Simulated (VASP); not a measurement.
Calculation: PBEsol GGA, VASP's PBE PAW potentials (set 64) (plane waves; VASP).

The input files of a VASP run:

**INCAR**
```
LCHARG = .FALSE.
GGA = PS   ! PBEsol
LORBIT = 11   ! lm-projected
ALGO = Normal
EDIFF = 1E-7   ! SCF stop (eV)
PREC = Accurate
ISMEAR = 0
SYSTEM = Sn2C6
ICHARG = 11   ! fixed density
SIGMA = 0.05   ! width (eV)
LWAVE = .FALSE.
ENCUT = 520   ! plane-wave cut-off (eV)
LASPH = .TRUE.
NELM = 100   ! most electronic steps
LMAXMIX = 4
LREAL = .FALSE.   ! projection in real space or not
```

KPOINTS:
```
k-points along high-symmetry lines
12
Line-mode
Reciprocal
  0.000000   0.000000   0.000000 ! GAMMA
  0.500000   0.500000   0.500000 ! T

  0.500000   0.500000   0.500000 ! T
  0.500000   0.500000   0.500000 ! H_2

  0.500000  -0.500000   0.500000 ! H_0
  0.500000   0.000000   0.000000 ! L

  0.500000   0.000000   0.000000 ! L
  0.000000   0.000000   0.000000 ! GAMMA

  0.000000   0.000000   0.000000 ! GAMMA
  0.500000  -0.500000   0.000000 ! S_0

  0.500000   0.000000   0.500000 ! S_2
  0.500000   0.000000   0.500000 ! F

  0.500000   0.000000   0.500000 ! F
  0.000000   0.000000   0.000000 ! GAMMA
```

File POSCAR:
```
Sn2C6
1
    5.0212850217     0.7114149382     0.7114149382
    0.7114149382     5.0212850217     0.7114149382
    0.7114149382     0.7114149382     5.0212850217
Sn C
2 6
Direct
  0.9990074438   0.9990074438   0.9990074438
  0.2509925562   0.2509925562   0.2509925562
  0.4918724710   0.4918724710   0.8925719209
  0.7581275290   0.7581275290   0.3574280791
  0.4918724710   0.8925719209   0.4918724710
  0.7581275290   0.3574280791   0.7581275290
  0.8925719209   0.4918724710   0.4918724710
  0.3574280791   0.7581275290   0.7581275290
```

POTCAR, in this order: Sn_d C (PBE.64 set). Program: vasp_std. Read from the step before: CHGCAR.

Output

File OSZICAR:
```
       N       E                     dE             d eps       ncg     rms          rms(c)
DAV:   1     0.528137142547E+03    0.52814E+03   -0.24820E+04  5384   0.215E+03
DAV:   2     0.294008836392E+02   -0.49874E+03   -0.48526E+03  5428   0.588E+02
DAV:   3    -0.538306962198E+02   -0.83232E+02   -0.80760E+02  6364   0.193E+02
DAV:   4    -0.591093922994E+02   -0.52787E+01   -0.52479E+01  6261   0.502E+01
DAV:   5    -0.593165155229E+02   -0.20712E+00   -0.20697E+00  7636   0.993E+00
DAV:   6    -0.593208828260E+02   -0.43673E-02   -0.43664E-02  7054   0.125E+00
DAV:   7    -0.593210362434E+02   -0.15342E-03   -0.15341E-03  7811   0.224E-01
DAV:   8    -0.593210382341E+02   -0.19907E-05   -0.19907E-05  7063   0.262E-02
DAV:   9    -0.593210382882E+02   -0.54153E-07   -0.54119E-07  6201   0.437E-03
   1 F= -.59321038E+02 E0= -.59321038E+02  d E =-.349559E-12
```

### OUTCAR
```
 val. band max:        4.6255746871   @ k =   0.5000  -0.5000   0.0000

 cond. band min:       6.0797776853   @ k =   0.1364   0.0000   0.0000



 k-point     1 :       0.0000    0.0000    0.0000
  band No.  band energies     occupation
      1     -16.4546      2.00000
      2     -16.3102      2.00000
      3     -16.3102      2.00000
      4     -16.2549      2.00000
      5     -16.2549      2.00000
      6     -16.2149      2.00000
      7     -16.2149      2.00000
      8     -16.1339      2.00000
      9     -16.1339      2.00000
     10     -16.0802      2.00000
     11     -12.2800      2.00000
     12      -8.8465      2.00000
     13      -8.8465      2.00000
     14      -5.3600      2.00000
     15      -5.3600      2.00000
     16      -5.2593      2.00000
     17      -2.4551      2.00000
     18      -2.0694      2.00000
     19       0.0287      2.00000
     20       1.4298      2.00000
     21       1.4298      2.00000
     22       2.0504      2.00000
     23       2.0504      2.00000
     24       2.2223      2.00000
     25       3.6196      2.00000
     26       3.6196      2.00000
     27       6.2169      0.00000
     28       6.2169      0.00000
     29       6.9869      0.00000
     30       8.1757      0.00000
     31       9.1252      0.00000

 k-point     2 :       0.0455    0.0455    0.0455
  band No.  band energies     occupation
      1     -16.4540      2.00000
      2     -16.3101      2.00000
      3     -16.3101      2.00000
      4     -16.2548      2.00000
      5     -16.2548      2.00000
      6     -16.2156      2.00000
      7     -16.2156      2.00000
      8     -16.1335      2.00000
      9     -16.1335      2.00000
     10     -16.0812      2.00000
     11     -12.2771      2.00000
     12      -8.8474      2.00000
     13      -8.8474      2.00000
     14      -5.3621      2.00000
     15      -5.3621      2.00000
     16      -5.2525      2.00000
     17      -2.4739      2.00000
     18      -2.0686      2.00000
...
```

The density is held fixed in this step, so its total energy and stress have no physical meaning. Unless said otherwise, spin-orbit coupling is left out, though it shifts the bands of the heavy elements here.

The structure was generated: Sn2C6 was put into an ordered model structure (R-3m), which need not be its known phase. It was relaxed first, which changed the volume by +51 % and left a different bonding: six-membered carbon rings (C–C 1.41 Å), with each carbon bonded to two carbons and one tin.

On the k-path, H_2 and H_0 are the same point as T up to reciprocal lattice vectors. S_2 is the same point as F, and S_0 is equivalent to F by the crystal's threefold rotation together with a reciprocal lattice vector. The segments T–H_2 and S_2–F therefore have no length and show no dispersion.
